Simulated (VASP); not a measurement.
VASP runs on YSi2 (space group C2/c) share one base input (PBEsol GGA, plane waves, VASP's PBE PAW potentials (set 64)) and change the settings named in each case.

KPOINTS:
```
Automatic mesh
0
Gamma
7 7 4
0 0 0
```

**INCAR**
```
SYSTEM = YSi2
PREC = Accurate
ENCUT = 300
EDIFF = 1E-6
NELM = 100
ALGO = Normal
LREAL = .FALSE.
LASPH = .TRUE.
ISMEAR = 0
SIGMA = 0.136
GGA = PS
LMAXMIX = 4
LWAVE = .FALSE.
LCHARG = .FALSE.
ISIF = 2
```

### POSCAR
```
YSi2
1
    2.7946040000    -2.7934050000     0.0000000000
    2.7946040000     2.7934050000     0.0000000000
   -2.6914060000     0.0000000000     7.2819870000
Y Si
2 4
Direct
  0.6255400000   0.3744600000   0.7500000000
  0.3744600000   0.6255400000   0.2500000000
  0.0429900000   0.7914100000   0.5851300000
  0.9570100000   0.2085900000   0.4148700000
  0.2085900000   0.9570100000   0.9148700000
  0.7914100000   0.0429900000   0.0851300000
```

POTCAR, in this order: Y_sv Si (PBE.64 set). Program: vasp_std.

```
change                                                                                                                                                              E(σ→0) (eV/atom)  pressure (GPa)  largest force (eV/Å)  −TS (eV)
------------------------------------------------------------------------------------------------------------------------------------------------------------------  ----------------  --------------  --------------------  --------
base run                                                                                                                                                                     -6.7297           -1.22                 0.128   -0.0256
GGA removed, POTCAR Y_sv Si (LDA.64 set)                                                                                                                                     -6.9164           -3.39                 0.118   -0.0256
GGA_COMPAT = .FALSE., LNONCOLLINEAR = .TRUE., LSORBIT = .TRUE., MAGMOM = 0.0 0.0 0.0 0.0 0.0 0.0 0.0 0.0 0.0 0.0 0.0 0.0 0.0 0.0 0.0 0.0 0.0 0.0, program vasp_ncl               ___             ___                   ___       ___
KPOINTS 1×1×1 Γ-centred mesh                                                                                                                                                     ___             ___                   ___       ___
```

### Question
Some entries are withheld; supply them.

### Answer

- GGA_COMPAT = .FALSE., LNONCOLLINEAR = .TRUE., LSORBIT = .TRUE., MAGMOM = 0.0 0.0 0.0 0.0 0.0 0.0 0.0 0.0 0.0 0.0 0.0 0.0 0.0 0.0 0.0 0.0 0.0 0.0, program vasp_ncl, E(σ→0) (eV/atom): -6.7460
- GGA_COMPAT = .FALSE., LNONCOLLINEAR = .TRUE., LSORBIT = .TRUE., MAGMOM = 0.0 0.0 0.0 0.0 0.0 0.0 0.0 0.0 0.0 0.0 0.0 0.0 0.0 0.0 0.0 0.0 0.0 0.0, program vasp_ncl, pressure (GPa): -1.22
- GGA_COMPAT = .FALSE., LNONCOLLINEAR = .TRUE., LSORBIT = .TRUE., MAGMOM = 0.0 0.0 0.0 0.0 0.0 0.0 0.0 0.0 0.0 0.0 0.0 0.0 0.0 0.0 0.0 0.0 0.0 0.0, program vasp_ncl, largest force (eV/Å): 0.128
- GGA_COMPAT = .FALSE., LNONCOLLINEAR = .TRUE., LSORBIT = .TRUE., MAGMOM = 0.0 0.0 0.0 0.0 0.0 0.0 0.0 0.0 0.0 0.0 0.0 0.0 0.0 0.0 0.0 0.0 0.0 0.0, program vasp_ncl, −TS (eV): -0.0256
- KPOINTS 1×1×1 Γ-centred mesh, E(σ→0) (eV/atom): -5.2346
- KPOINTS 1×1×1 Γ-centred mesh, pressure (GPa): 7.48
- KPOINTS 1×1×1 Γ-centred mesh, largest force (eV/Å): 3.211
- KPOINTS 1×1×1 Γ-centred mesh, −TS (eV): -0.0047

Energies of different potentials or functionals have different zeros. At this cut-off the stress carries a Pulay error, which pulls relaxed volumes low.

The structure comes from a computed database's YSi2 entry; how it stands against other phases isn't given here. The cell was not relaxed at this level, forces remain on its atoms, and it may have been scaled.
